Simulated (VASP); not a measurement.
Calculation: PBE GGA, VASP's PBE PAW potentials (set 64) (plane waves; VASP).

VASP input:

File POSCAR:
```
MgS
5.3516720
  0.0000000000   0.4808704644   0.5000000000
  0.4725237272   0.0000000000   0.5000000000
  0.4725237272   0.4808704644   0.0000000000
Mg S
1 1
direct
  0.0000000000   0.0000000000   0.0000000000
  0.4879580000   0.5120420000   0.5120420000
```

INCAR:
```
# general
SYSTEM    =  MgS
PREC      =  Accurate
ENCUT     =  400
LREAL     =  .False.
LASPH     =  .True.
KSPACING  =  0.8
KGAMMA    =  .True.

# electronic loop
EDIFF     =  1E-6
NELM      =  100
ALGO      =  Normal

# smearing
ISMEAR    =  0
SIGMA     =  0.05

# functional
GGA       =  PE

# ions
ISIF      =  2

# output
LWAVE     =  .False.
LCHARG    =  .False.
```

POTCAR, in this order: Mg S (PBE.64 set). Program: vasp_std.

The resulting files:

OSZICAR:
```
       N       E                     dE             d eps       ncg     rms          rms(c)
DAV:   1     0.196336709515E+02    0.19634E+02   -0.29506E+03   136   0.629E+02
DAV:   2    -0.785363148311E+01   -0.27487E+02   -0.24443E+02   176   0.966E+01
DAV:   3    -0.870998581984E+01   -0.85635E+00   -0.85635E+00   192   0.238E+01
DAV:   4    -0.871125144597E+01   -0.12656E-02   -0.12656E-02   176   0.993E-01
DAV:   5    -0.871125550604E+01   -0.40601E-05   -0.40601E-05   192   0.544E-02    0.436E+00
DAV:   6    -0.828513731539E+01    0.42612E+00   -0.10332E+00   128   0.518E+00    0.357E+00
DAV:   7    -0.823421167484E+01    0.50926E-01   -0.30048E-01   160   0.298E+00    0.242E+00
DAV:   8    -0.823567055212E+01   -0.14589E-02   -0.14916E-02   168   0.105E+00    0.841E-01
DAV:   9    -0.823549930525E+01    0.17125E-03   -0.50181E-04   184   0.168E-01    0.276E-01
DAV:  10    -0.823555853644E+01   -0.59231E-04   -0.17619E-04   184   0.929E-02    0.399E-02
DAV:  11    -0.823555424569E+01    0.42907E-05   -0.20081E-05   152   0.236E-02    0.108E-02
DAV:  12    -0.823555415923E+01    0.86459E-07   -0.71238E-07   128   0.647E-03
   1 F= -.82355542E+01 E0= -.82355542E+01  d E =-.853814E-15
```

### OUTCAR
```
------------------------ aborting loop because EDIFF is reached ----------------------------------------
  FORCE on cell =-STRESS in cart. coord.  units (eV):
  Direction    XX          YY          ZZ          XY          YZ          ZX
  --------------------------------------------------------------------------------------
  Total        1.5295310      0.9301368      0.1308775      0.0000000      0.0000000      0.0000000
  in kB       70.3636997     42.7895013      6.0208168      0.0000000      0.0000000      0.0000000
  external PRESSURE =      39.7246726 kB  Pullay stress =       0.0000000 kB
  volume of cell :       34.83
      direct lattice vectors                 reciprocal lattice vectors
     0.000000000  2.573461000  2.675836000    -0.197722865  0.194290879  0.186857491
     2.528792000  0.000000000  2.675836000     0.197722865 -0.194290879  0.186857491
     2.528792000  2.573461000  0.000000000     0.197722865  0.194290879 -0.186857491
 POSITION                                       TOTAL-FORCE (eV/Angst)
 -----------------------------------------------------------------------------------
      0.00000      0.00000      0.00000         0.277495      0.000000      0.000000
      2.58970      2.57346      2.67584        -0.277495      0.000000      0.000000
 -----------------------------------------------------------------------------------
    total drift:                                0.000188     -0.000000     -0.000000
  FREE ENERGIE OF THE ION-ELECTRON SYSTEM (eV)
  ---------------------------------------------------
  free  energy   TOTEN  =        -8.2355541592 eV

  energy  without entropy=       -8.2355541592  energy(sigma->0) =       -8.23555416
```
(Selected blocks of OUTCAR.)

### OUTCAR
```
 val. band max:        4.0442189490   @ k =   0.0000   0.0000   0.0000

 cond. band min:       7.6807750641   @ k =   0.0000   0.0000   0.0000


 Fermi energy:         4.3080033505

 k-point     1 :       0.0000    0.0000    0.0000
  band No.  band energies     occupation
      1      -8.8179      2.00000
      2       3.8065      2.00000
      3       3.9013      2.00000
      4       4.0442      2.00000
      5       7.6808      0.00000
      6      11.4899      0.00000
      7      11.8957      0.00000
      8      12.0818      0.00000

 k-point     2 :       0.3333    0.0000    0.0000
  band No.  band energies     occupation
      1      -7.8896      2.00000
      2       0.0011      2.00000
      3       3.3966      2.00000
      4       3.4881      2.00000
      5       8.6571      0.00000
      6      10.9490      0.00000
      7      11.5079      0.00000
      8      13.3270      0.00000

 k-point     3 :       0.3333    0.3333    0.0000
  band No.  band energies     occupation
      1      -7.7030      2.00000
      2       0.4767      2.00000
      3       2.5755      2.00000
      4       2.7190      2.00000
      5       7.8060      0.00000
      6       8.8468      0.00000
      7      13.5251      0.00000
      8      15.4640      0.00000

 k-point     4 :      -0.3333    0.3333   -0.0000
  band No.  band energies     occupation
      1      -7.1882      2.00000
      2       0.1084      2.00000
      3       0.5343      2.00000
      4       2.8768      2.00000
      5       8.5066      0.00000
      6      11.8005      0.00000
      7      12.8584      0.00000
      8      13.0085      0.00000

 k-point     5 :       0.3333    0.0000    0.3333
  band No.  band energies     occupation
      1      -7.5883      2.00000
      2       0.4498      2.00000
      3       2.2892      2.00000
      4       2.7443      2.00000
      5       7.7642      0.00000
      6       8.7842      0.00000
      7      13.7401      0.00000
...
```

The compound is MgS in the rock salt structure. The cell is strained from cubic to orthorhombic and was not relaxed, and atoms are displaced from their ideal sites. The run is one of a series of settings (KGAMMA = .TRUE., KSPACING = 0.8, KPOINTS file removed against the base run), some of them coarse on purpose. Here the k-mesh is only 3 × 3 × 3 and misses the X points, where rock salt MgS has its conduction band minimum. The printed band edges, both at Γ, therefore overestimate the gap and make it look direct.
